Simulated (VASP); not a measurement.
Here is the system:

```
Co2LuGe2
1.0
   -1.94069     1.94069     4.97408
    1.94069    -1.94069     4.97408
    1.94069     1.94069    -4.97408
Lu Co Ge
1 2 2
Direct
  0.00000   0.00000   0.00000
  0.75000   0.25000   0.50000
  0.25000   0.75000   0.50000
  0.37394   0.37394   0.00000
  0.62606   0.62606   0.00000
```

Method: PBE GGA, VASP's PBE PAW potentials (set 64) (plane waves; VASP). Run with 400 eV cut-off, 5×5×5 Γ-centred mesh, first-order Methfessel-Paxton smearing of 0.10 eV, potentials Lu_3 Co Ge_d.

Question: What does the run give for the energy per atom (σ→0), pressure, largest force?

Answer: 
```json
{
  "energy per atom (σ→0)": "-6.083 eV/atom",
  "pressure": "4.08 GPa",
  "largest_force": "0.235 eV/Å"
}
```

The structure comes from a computed database's Co2LuGe2 entry (I4/mmm); how it stands against other phases isn't given here. The cell was not relaxed at this level. The k-mesh is coarse (spacing up to 0.46 per Å, 2π included), so the numbers may not be converged in it. The run is one of a series of settings (KPOINTS 5×5×5 Γ-centred mesh against the base run), some of them coarse on purpose. The run is not spin-polarised, so no magnetic state was tried. The electron count is odd and the run is not spin-polarised, which forces a metal.
